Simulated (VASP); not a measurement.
Method: r2SCAN meta-GGA, VASP's PBE PAW potentials (set 64) (plane waves; VASP).

Input for VASP

### KPOINTS
```
kpoints
0
gamma
  9 9 9
0 0 0
```

### POSCAR
```
MoSe2
1
    1.6611238359     0.9590498642     6.7056291533
   -1.6611238359     0.9590498642     6.7056291533
   -0.0000000000    -1.9181007654     6.7056291593
Mo Se
1 2
Direct
  0.0000232031   0.0000232031   0.0000232031
  0.7488790914   0.7488790914   0.7488790914
  0.5843977055   0.5843977055   0.5843977055
```

INCAR:
```
SYSTEM = MoSe2
PREC = Accurate
ENCUT = 400
EDIFF = 1E-7
NELM = 100
ALGO = Normal
LREAL = .FALSE.
LASPH = .TRUE.
ISMEAR = -5
METAGGA = R2SCAN
LMIXTAU = .TRUE.
LMAXMIX = 4
LWAVE = .FALSE.
LCHARG = .FALSE.
LORBIT = 11
NEDOS = 601
ISIF = 2
LEFG = .TRUE.
```

KPOINTS_OPT:
```
k-points along high-symmetry lines
8
Line-mode
Reciprocal
  0.000000   0.000000   0.000000 ! GAMMA
  0.500000   0.500000   0.500000 ! T

  0.500000   0.500000   0.500000 ! T
  0.818510   0.181490   0.500000 ! H_2

  0.500000  -0.181490   0.181490 ! H_0
  0.500000   0.000000   0.000000 ! L

  0.500000   0.000000   0.000000 ! L
  0.000000   0.000000   0.000000 ! GAMMA

  0.000000   0.000000   0.000000 ! GAMMA
  0.340745  -0.340745   0.000000 ! S_0

  0.659255   0.000000   0.340745 ! S_2
  0.500000   0.000000   0.500000 ! F

  0.500000   0.000000   0.500000 ! F
  0.000000   0.000000   0.000000 ! GAMMA
```

POTCAR, in this order: Mo_sv Se (PBE.64 set). Program: vasp_std.

**Question.** What does the run give for the energy per atom (σ→0), band gap (over mesh and band path)?

**Answer.** 
```json
{
 "energy per atom (σ→0)": "-18.980 eV/atom",
 "band gap (over mesh and band path)": "1.14 eV"
}
```

### OSZICAR
```
...
DAV:  16    -0.569412423099E+02   -0.12242E-03   -0.84098E-05  2890   0.745E-02    0.427E-03
DAV:  17    -0.569412503033E+02   -0.79934E-05   -0.83274E-06  3211   0.207E-02    0.191E-03
DAV:  18    -0.569412495350E+02    0.76821E-06   -0.45437E-07  2897   0.694E-03    0.197E-03
DAV:  19    -0.569412503647E+02   -0.82967E-06   -0.23759E-07  2255   0.547E-03    0.696E-04
DAV:  20    -0.569412504935E+02   -0.12873E-06   -0.14033E-07  1445   0.384E-03    0.330E-04
DAV:  21    -0.569412504907E+02    0.27135E-08   -0.12126E-08  1445   0.117E-03
   1 F= -.56941250E+02 E0= -.56941250E+02  d E =0.000000E+00
       N       E                     dE             ncg
```

The structure was generated: MoSe2 was put into the 3R-MoS2 type (R3m), which need not be its known phase. It was relaxed first.
